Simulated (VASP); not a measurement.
TbN (space group Fm-3m): the measured cell of entry 9008735 of the Crystallography Open Database is

```xyz
2
Lattice="0.0000 2.4665 2.4665 2.4665 0.0000 2.4665 2.4665 2.4665 0.0000" Properties=species:S:1:pos:R:3 pbc="T T T"
Tb     0.0000     0.0000     0.0000
N      2.4665     2.4665     2.4665
```

Calculation: PBEsol GGA, VASP's PBE PAW potentials (set 64) (plane waves; VASP 6.6.1). Settings: 520 eV cut-off, 14×14×14 Γ-centred mesh, tetrahedra with Blöchl corrections, potentials Tb_3 N.

The calculation is for a static lattice at zero pressure; the measurement, whose temperature isn't given here, holds thermal and zero-point expansion. The entry's conditions were not checked, so it may have been measured under pressure.

The 4f electrons are frozen in the core of the lanthanide potential, so 4f levels, which can set the real gap, and their magnetism are missing.

**Question.** How far does the relaxed conventional cell lie from the measured one?

**Answer.** 
```json
[
 {"": "a (Å)", "measured": "4.933", "computed": "4.888", "difference": "-0.9 %"},
 {"": "V (Å³/atom)", "measured": "15.01", "computed": "14.60", "difference": "-2.7 %"}
]
```

The structure comes from a measured TbN entry (Fm-3m) of the Crystallography Open Database, whose conditions weren't checked. It was relaxed first. Symmetry was kept, so distortions that lower it aren't found.
